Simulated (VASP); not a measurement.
# In4Pt: single point with r2SCAN

In4Pt:

```
CELL_PARAMETERS angstrom
6.39610 -0.00580 0.03686
-0.00580 6.43031 0.06394
0.03306 0.05736 5.58950
ATOMIC_POSITIONS crystal
In 0.16199 0.62143 0.29115
In 0.32669 0.12271 0.21662
In 0.81900 0.27956 0.21694
In 0.71799 0.81182 0.23790
In 0.16620 0.34602 0.73116
In 0.33313 0.82931 0.77360
In 0.83194 0.69606 0.78554
In 0.65851 0.18332 0.77831
Pt 0.00813 0.01306 0.99579
Pt 0.44445 0.47629 0.98181
```

The cell was built by a generator and needn't be a form met in nature.

| Property | Result |
| --- | --- |
| Program | VASP 6.6.1 |
| Task | single point |
| Functional | r2SCAN |
| Potentials or basis | VASP PAW PBE potentials, release 64 (In_d, Pt) |
| Cutoff | 520 eV |
| k mesh | 3 × 3 × 3, shifted |
| Occupations | fermi-dirac, width 0.0315 eV |
| Spin | no spin polarisation |

```json
{"Pressure": "10.2 GPa", "Largest force": "4.054 eV/Å", "Band gap on the k mesh": "none (metal or under the smearing width)"}
```

Forces in eV/Å, atoms in the order of the input:
```
In  -0.014  0.439  0.214
In   1.335  0.349  1.942
In  -1.202  2.655  2.818
In  -1.524 -0.874  2.036
In  -1.792 -1.030 -1.745
In   0.246  0.142 -0.998
In  -0.557 -1.099 -1.884
In   0.143 -0.591 -2.330
Pt   0.601 -1.425 -1.964
Pt   2.764  1.435  1.912
```

Stress tensor (GPa, compression positive):
```
 7.82 -0.08  1.88
-0.08 10.63  5.28
 1.88  5.28 12.17
```

Levels at points of the mesh, in eV from the Fermi level:
```
           k point  band 60  band 61  band 62  band 63  band 64  band 65
(0.50, 0.00, 0.50)    -1.61    -1.32    -1.05     0.70     1.63     2.14
```

Run time: 12 min on 1 thread of Intel(R) Xeon(R) Platinum 8259CL CPU @ 2.50GHz (Skylake/Cascade Lake) (shared host), peak memory 0.43 GiB.

Caveat: the k mesh is coarse (spacing up to 0.37 Å⁻¹), so the values aren't converged; the PAW data sets were made with another functional, which shifts forces and pressure a little. Spin-orbit coupling is left out, which matters for the levels of Pt.
